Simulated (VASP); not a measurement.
Here is the system:

```cif
data_BrTl
_chemical_formula_sum 'Tl1 Br1'
_space_group_name_H-M_alt 'P 1'
_space_group_IT_number 1
_cell_length_a 3.91517
_cell_length_b 3.91517
_cell_length_c 3.91517
_cell_angle_alpha 90.000
_cell_angle_beta 90.000
_cell_angle_gamma 90.000
loop_
_space_group_symop_operation_xyz
  'x, y, z'
loop_
_atom_site_label
_atom_site_type_symbol
_atom_site_fract_x
_atom_site_fract_y
_atom_site_fract_z
_atom_site_occupancy
Tl1 Tl 0.00000 0.00000 0.00000 1
Br1 Br 0.50000 0.50000 0.50000 1
```

Calculation: PBEsol GGA, VASP's PBE PAW potentials (set 64) (plane waves; VASP). Run with 520 eV cut-off, 7×7×7 Γ-centred mesh, Gaussian smearing of 0.050 eV, potentials Tl_d Br.

Q: Give the energy at these volumes per atom, relative to the lowest: 28.23, 29.13, 30.03, 30.93, 31.83 Å³.

A: 10.1, 2.3, 0.0, 2.2, 8.2 meV/atom. A third-order Birch-Murnaghan fit gives B0 = 26.9 GPa and B0′ = 5.1.

The compound is TlBr in the CsCl type structure. It was relaxed first, which changed the volume by -6 %.
